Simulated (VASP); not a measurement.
Consider the following.

```
CELL_PARAMETERS angstrom
      0.00000     2.35548     2.35548
      2.35548     0.00000     2.35548
      2.35548     2.35548     0.00000
ATOMIC_POSITIONS crystal
  Zr 0.00000 0.00000 0.00000
  C  0.50000 0.50000 0.50000
```

Computed with PBE GGA, VASP's PBE PAW potentials (set 64) (plane waves; VASP 6.6.1). Run with 600 eV cut-off, 12×12×12 Γ-centred mesh, first-order Methfessel-Paxton smearing of 0.10 eV, potentials Zr_sv C.

Each row applies one change to this cell, which was relaxed at other settings and keeps the small stress of the first row; at a fixed cut-off the stress holds a Pulay part, so it need not integrate to ΔE exactly. Stress is in GPa, positive when the cell is compressed.

| change | ΔE (meV/atom) | σxx | σyy | σzz | largest shear component, with its sign (GPa) | largest force (eV/Å) |
|---|---|---|---|---|---|---|
| none | 0.0 | -0.08 | -0.08 | -0.08 | 0.00 | 0.000 |
| isotropic strain of +3.0 % | 66.5 | -16.50 | -16.50 | -16.50 | 0.00 | 0.000 |
| atom 1 (Zr) moved by 0.100 Å along x | … | … | … | … | … | … |
| uniaxial strain of +1.0 % along y | 1.7 | -1.12 | -4.38 | -1.12 | 0.00 | 0.000 |
| uniaxial strain of +0.5 % along z | 0.4 | -0.61 | -0.61 | -2.28 | 0.00 | 0.000 |
| atom 1 (Zr) moved by -0.025 Å along y | 1.0 | -0.08 | 0.06 | -0.08 | 0.00 | 0.163 |
| isotropic strain of +0.5 % | 1.9 | -3.30 | -3.30 | -3.30 | 0.00 | 0.000 |
| biaxial strain of -1.5 % in the xz plane | … | … | … | … | … | … |

**Question.** Complete the blanks.

**Answer.** 
- atom 1 (Zr) moved by 0.100 Å along x, ΔE (meV/atom): 16.2
- atom 1 (Zr) moved by 0.100 Å along x, σxx: 2.30
- atom 1 (Zr) moved by 0.100 Å along x, σyy: -0.22
- atom 1 (Zr) moved by 0.100 Å along x, σzz: -0.22
- atom 1 (Zr) moved by 0.100 Å along x, largest shear component, with its sign (GPa): 0.00
- atom 1 (Zr) moved by 0.100 Å along x, largest force (eV/Å): 0.646
- biaxial strain of -1.5 % in the xz plane, ΔE (meV/atom): 10.9
- biaxial strain of -1.5 % in the xz plane, σxx: 9.08
- biaxial strain of -1.5 % in the xz plane, σyy: 3.21
- biaxial strain of -1.5 % in the xz plane, σzz: 9.08
- biaxial strain of -1.5 % in the xz plane, largest shear component, with its sign (GPa): 0.00
- biaxial strain of -1.5 % in the xz plane, largest force (eV/Å): 0.000

The compound is ZrC in the rock salt structure.
